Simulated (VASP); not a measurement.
## Cu2Te (distorted antifluorite), PBE single-point calculation: VASP's output and the unnamed code's

POSCAR

```
Te Cu
 1.0000000000000000
    -0.0646000000000000    3.0442000000000000    2.9874999999999998
     3.1648000000000001   -0.1350000000000000    3.0579000000000001
     3.0352999999999999    2.9851000000000001   -0.0055000000000000
 Te  Cu
   1   2
Cartesian
  3.0208937999999996  2.9803771599999997  0.0394803700000000
  1.5616061699999999  1.5122483300000003  1.5252137800000001
  4.5658120100000001  4.4493843300000000  4.5425319899999996
```

VASP ran with the recommended PBE PAW datasets (28 valence electrons in the cell).

From OUTCAR

```
k-points           NKPTS =    112   k-points in BZ     NKDIM =    112   number of bands    NBANDS=     21

   NELECT =      28.0000    total number of electrons

   dimension x,y,z NGX =    32 NGY =   36 NGZ =   32
   dimension x,y,z NGXF=    64 NGYF=   72 NGZF=   64

  energy-cutoff  :      520.00
  volume of cell :       58.35
      direct lattice vectors                 reciprocal lattice vectors
    -0.064600000  3.044200000  2.987500000    -0.156436686  0.159378732  0.168941742
     3.164800000 -0.135000000  3.057900000     0.153134545 -0.155411907  0.161672777
     3.035300000  2.985100000 -0.005500000     0.166459322  0.165434544 -0.164974917

 k-points in reciprocal lattice and weights: KPOINTS created by Atomic Simulation Env
   0.00000000  0.00000000  0.00000000       0.005
   0.16666667  0.00000000 -0.00000000       0.009
   0.33333333 -0.00000000 -0.00000000       0.009
   0.50000000  0.00000000 -0.00000000       0.005
   0.00000000  0.16666667  0.00000000       0.009
   0.16666667  0.16666667  0.00000000       0.009
   0.33333333  0.16666667 -0.00000000       0.009
   0.50000000  0.16666667 -0.00000000       0.009
   ...

 E-fermi :   7.1107

 k-point     1 :       0.0000    0.0000    0.0000
  band No.  band energies     occupation
      1      -6.3307      2.00000
      2       2.2809      2.00000
      3       2.2995      2.00000
      4       2.4113      2.00000
      5       3.5451      2.00000
      6       3.5709      2.00000
      7       4.4117      2.00000
      8       4.4216      2.00000
      9       4.4928      2.00000
     10       4.7313      2.00000
     11       4.7767      2.00000
     12       6.9688      1.99835
     13       7.1414      0.35537
     14       7.3245      0.00005
     15       7.3618      0.00001
     16       9.1757      0.00000
     17       9.6320      0.00000
     18       9.9639      0.00000
     19      11.5816      0.00000
     20      14.6134      0.00000
     21      14.9492      0.00000

 k-point     2 :       0.1667    0.0000   -0.0000
  band No.  band energies     occupation
      1      -6.1419      2.00000
      2       1.9128      2.00000
      3       2.3289      2.00000
      4       2.3711      2.00000
      5       3.5961      2.00000
      6       3.6354      2.00000
      7       4.3296      2.00000
      8       4.3691      2.00000
      9       4.4339      2.00000
     10       4.6345      2.00000
     11       4.6443      2.00000
     12       5.6275      2.00000
     13       6.8447      2.00000
     14       7.0017      1.99147
     15       7.7681      0.00000
     16       9.6193      0.00000
     17      10.3003      0.00000
     18      10.4685      0.00000
     19      12.8645      0.00000
     20      13.9659      0.00000
     21      14.0791      0.00000

 k-point     3 :       0.3333   -0.0000   -0.0000
  band No.  band energies     occupation
      1      -5.6989      2.00000
      2       0.8750      2.00000
      3       2.3861      2.00000
      4       2.4761      2.00000
      5       3.7532      2.00000
      6       3.8191      2.00000
      7       4.1648      2.00000
      8       4.2374      2.00000
      9       4.2703      2.00000
     10       4.3573      2.00000
     11       4.4069      2.00000
     12       4.6168      2.00000
     13       6.5437      2.00000
     14       6.6228      2.00000
     15       7.4379      0.00000
     16      10.3846      0.00000
     17      10.6989      0.00000
     18      12.1763      0.00000
     19      12.7812      0.00000
     20      14.2588      0.00000
     21      14.8531      0.00000

 k-point     4 :       0.5000    0.0000   -0.0000
  band No.  band energies     occupation
      1      -5.4291      2.00000
      2       0.2971      2.00000
      3       2.4092      2.00000
      4       2.5414      2.00000
      5       3.9279      2.00000
      6       4.0100      2.00000
      7       4.0958      2.00000
      8       4.1307      2.00000
      9       4.1518      2.00000
     10       4.1703      2.00000
     11       4.2190      2.00000
     12       4.3032      2.00000
     13       6.4448      2.00000
     14       6.5039      2.00000
     15       7.2957      0.00019
     16      10.4054      0.00000
     17      10.6650      0.00000
     18      12.5528      0.00000
     19      13.9100      0.00000
     20      15.7826      0.00000
     21      16.1292      0.00000

 ...

  Total        0.4838752      0.4547888      0.3966368      1.0903130      0.0537315     -0.4384874
  in kB       13.2872682     12.4885537     10.8916934     29.9401210      1.4754728    -12.0409154
  external PRESSURE =      12.2225051 kB  Pullay stress =       0.0000000 kB

 POSITION                                       TOTAL-FORCE (eV/Angst)
 -----------------------------------------------------------------------------------
      3.02089      2.98038      0.03948         0.138566      0.133040     -0.099038
      1.56161      1.51225      1.52521        -0.071386     -0.175052      0.335608
      4.56581      4.44938      4.54253        -0.067180      0.042013     -0.236570
 -----------------------------------------------------------------------------------
    total drift:                                0.000563      0.000131     -0.000813

  FREE ENERGIE OF THE ION-ELECTRON SYSTEM (eV)
  ---------------------------------------------------
  free  energy   TOTEN  =       -10.2221756500 eV

  energy  without entropy=      -10.2216957265  energy(sigma->0) =      -10.22193569
```

Datasets and cutoffs are each program's own. VASP's cell holds 28 valence electrons and the unnamed code's 54. The unnamed code's stress includes a Pulay correction; VASP's doesn't.

What does the unnamed code give for the same cell and level of theory?

gap between bands v and c on the k mesh -0.37 eV (bands overlap: a metal); least direct gap on the k mesh 0.04 eV; pressure 1.1 GPa; largest force 0.38 eV/Å.

The unnamed code printed

```
SCF 1 converged in 7 iterations: F = -20229.875765 eV  dr2 = 2.04e-8
  greatest PAW one-centre occupation: 1.000 electrons in one spin orbital (limit 2), on the Cu atom at site 2 (counted from 0), in its partial waves of l = 0
SCF converged after 7 iterations
Free energy (F): -20229.875765 eV
Harris-Foulkes:  -20229.875765 eV  (|F-HF|=4.22e-8)
Internal energy: -20229.875202 eV  (E = F + TS)
E sigma→0 (E₀):  -20229.875483 eV
Entropy (-TS):   -0.000563 eV (-0.188 meV/atom)
Fermi energy:    12.444611 eV
--- Per-component energies (eV) ---
  E_band       = -1105.530437
  E_kinetic    = 782.162149
  E_local      = -11060.986753  (includes V_loc(G=0)·N_el)
  E_nonlocal   = 491.003504
  E_hartree    = 5166.938044
  E_xc         = -300.567672
  E_vxc        = -331.601596  (∫ρ·V_xc dr)
  E_paw        = -8007.947119  (= ΣΔE_a)
  E_vpaw       = -1319.977953  (= ΣTr[D̂ρ^β])
  E_aug_tail   = 0.000382  (compensation charges beyond the density's cutoff)
  E_ewald      = -7300.477738
  E_smearing   = -0.000563  (= −TS)
  E_closure    = -0.000000  (closes the sum)
  Σ components = -20229.875765   (vs F -20229.875765, Δ=0.00e0)
--- Forces (eV/Å), atoms counted from 1 ---
  atom   1  Te     0.13765253     0.13085164    -0.09743568
  atom   2  Cu    -0.06950359    -0.17278734     0.33447518
  atom   3  Cu    -0.06815218     0.04193365    -0.23703740
  max |Σ_I F_I| component: 3.24e-6 eV/Å
--- Stress (GPa, compression-positive) ---
        1.218727       2.961969      -1.207930
        2.961969       1.124718       0.131997
       -1.207930       0.131997       0.946872
  P = ⅓ Tr σ = 1.0968 GPa (10.968 kbar)
--- Band table (eV; the first three rows and the last of 112) ---
  k-point 0: bands = ["-100.1989", "-100.1817", "-57.6238", "-57.5943", "-57.5905", "-57.5890", "-57.5809", "-57.5783", "-25.2636", "-25.2551", "-25.2524", "-25.2417", "-25.2326", "-1.0127", "7.6167", "7.6354", "7.7477", "8.8950", "8.9207", "9.7682", "9.7782", "9.8502", "10.0900", "10.1359", "12.2873", "12.4846", "12.6691", "12.7063", "14.5048", "14.9631", "15.2977"]
  k-point 1: bands = ["-100.1989", "-100.1817", "-57.6237", "-57.5941", "-57.5906", "-57.5890", "-57.5810", "-57.5784", "-25.2635", "-25.2549", "-25.2523", "-25.2417", "-25.2324", "-0.8062", "7.1628", "7.6772", "7.7833", "8.9633", "8.9748", "9.6788", "9.7221", "9.7919", "9.9697", "10.0233", "11.0702", "12.0366", "12.2952", "12.9784", "15.1657", "15.4183", "15.7611"]
  k-point 2: bands = ["-100.1989", "-100.1817", "-57.6237", "-57.5934", "-57.5911", "-57.5890", "-57.5812", "-57.5786", "-25.2634", "-25.2544", "-25.2522", "-25.2417", "-25.2320", "-0.3165", "6.1293", "7.7716", "7.8589", "9.1275", "9.1765", "9.4780", "9.5697", "9.6230", "9.7054", "9.7704", "9.9767", "11.6526", "11.8754", "12.5364", "15.7170", "16.1163", "17.6338"]
  k-point 111: bands = ["-100.1989", "-100.1817", "-57.6236", "-57.5928", "-57.5916", "-57.5889", "-57.5813", "-57.5787", "-25.2629", "-25.2547", "-25.2526", "-25.2408", "-25.2319", "-0.0209", "5.6280", "7.7601", "7.8201", "9.2843", "9.3591", "9.4120", "9.4764", "9.5230", "9.5390", "9.5683", "9.6716", "11.6601", "11.7307", "12.3020", "15.4519", "15.9987", "17.6664"]
```

Timing: the PBE single point behind this (3 atoms in its input) took 2.8 min of wall time on one MPI rank of Intel Xeon Platinum 8488C. The command was `mpirun -np 1 vasp_std`. The host was shared, so the time is rough.
